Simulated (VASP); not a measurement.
OSZICAR of a VASP run on Pt (fcc):

OSZICAR:
```
       N       E                     dE             d eps       ncg     rms          rms(c)
DAV:   1     0.239945809032E+02    0.23995E+02   -0.47713E+03  2192   0.821E+02
DAV:   2    -0.765240747067E+01   -0.31647E+02   -0.29858E+02  1947   0.157E+02
DAV:   3    -0.793383130890E+01   -0.28142E+00   -0.27931E+00  2263   0.147E+01
DAV:   4    -0.793466854811E+01   -0.83724E-03   -0.83719E-03  2146   0.848E-01
DAV:   5    -0.793467370785E+01   -0.51597E-05   -0.51588E-05  2161   0.608E-02    0.125E+01
DAV:   6    -0.753801001443E+01    0.39666E+00   -0.11085E+00  1913   0.934E+00    0.637E+00
DAV:   7    -0.749713231182E+01    0.40878E-01   -0.14503E-01  2015   0.322E+00    0.255E+00
DAV:   8    -0.749263245118E+01    0.44999E-02   -0.40810E-03  2003   0.683E-01    0.463E-01
DAV:   9    -0.749251620214E+01    0.11625E-03   -0.48223E-05  1982   0.768E-02    0.274E-02
DAV:  10    -0.749251787171E+01   -0.16696E-05   -0.15983E-06  2161   0.999E-03    0.186E-03
DAV:  11    -0.749251789695E+01   -0.25234E-07   -0.48911E-08  2230   0.226E-03    0.107E-03
DAV:  12    -0.749251789734E+01   -0.38949E-09   -0.13429E-09  1081   0.363E-04
   1 F= -.74925179E+01 E0= -.74926674E+01  d E =-.749252E+01
```

Task: Which electronic solver shows in the log?

Result: It is blocked Davidson (ALGO = Normal, or the opening steps of other solvers). The INCAR had ALGO = Normal.

Task: Can the final energy be trusted as converged?

Result: Self-consistency was reached. It stopped with EDIFF = 1E-8, NELM = 100, NSW = 30 and EDIFFG = -0.001 after 1 ionic step (LDA (Ceperley-Alder, Perdew-Zunger), plane waves, VASP's LDA PAW potentials (set 64)).

The compound is Pt in the fcc structure. This cell is one point of a volume scan, at 1.04 of the reference volume. The start is the result of an earlier pass.
